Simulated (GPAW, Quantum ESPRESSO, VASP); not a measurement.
Code comparison for GdN (Fm-3m, 2 atoms in the cell)

Self-consistent single point.

```xyz
2
Lattice="0.0000 2.4340 2.4340 2.4340 0.0000 2.4340 2.4340 2.4340 0.0000" Properties=species:S:1:pos:R:3 pbc="T T T"
Gd     0.0000     0.0000     0.0000
N      2.4340     2.4340     2.4340
```
Moments meant for the start (each program seeds them in its own way; μB, in the order of the atoms Gd N): 7.0 0.0.

All programs got the same cell, k-point mesh and kind of occupations, and the same starting moments (in VASP's words: KPOINTS grid = 6 6 6; KPOINTS shift = 0 0 0; ISMEAR = -1; SIGMA = 0.01 eV); potentials, basis and cutoffs are each program's usual ones.

```tsv
code	model	pressure (GPa)	size of the net moment (μB/atom)	cutoff
VASP	PBE, VASP's PBE PAW potentials (set 64)	6.60	3.51	400 eV
Quantum ESPRESSO	PBE, SSSP 1.1.2 efficiency (PBE) pseudopotentials	12.30	3.50	50 Ry
GPAW	PBE, GPAW PAW datasets PBE (gpaw-data 1.0.1)	–	3.50	950 eV
```

A dash marks a value that a program does not give, or that is left out as unsure.

The spread over the programs that give each value: pressure within 5.70 GPa; size of the net moment within 0.01 μB/atom.

The starting cell has typed, rounded lattice constants, without a prior relaxation at this level. Its lattice was rescaled by a random factor within 2.5 % of one. On VASP's run: Spin-orbit coupling is off. With one magnetic atom in the cell only a parallel order is possible. With U or open f shells several self-consistent states can exist. The f electrons are in the valence without U or exact exchange, which can misplace them near the Fermi level. Spin-orbit terms, which matter for f shells, are left out. In the base run, with a pressure of about 7 GPa the cell is away from its equilibrium volume at this level.

Task: Why do the programs differ, and what cannot be compared?

Result: Differences of this kind can come from the potentials, where these differ, and from what each basis and cutoff leave unconverged. The zero of total energies and Fermi levels follows the potentials and each program's conventions, so they are not compared here. The pressure of GPAW is left out: its cutoff lies under the one at which its stress was checked. Site moments depend on each program's spheres or projections; the total moment of the cell does not.

VASP's run is marked for a possible Pulay error in its stress at this cutoff; no cutoff test was made.

Left out of this page: unnamed code (with a known weakness of the program); Elk and FLEUR (not drawn, or without a comparable value).
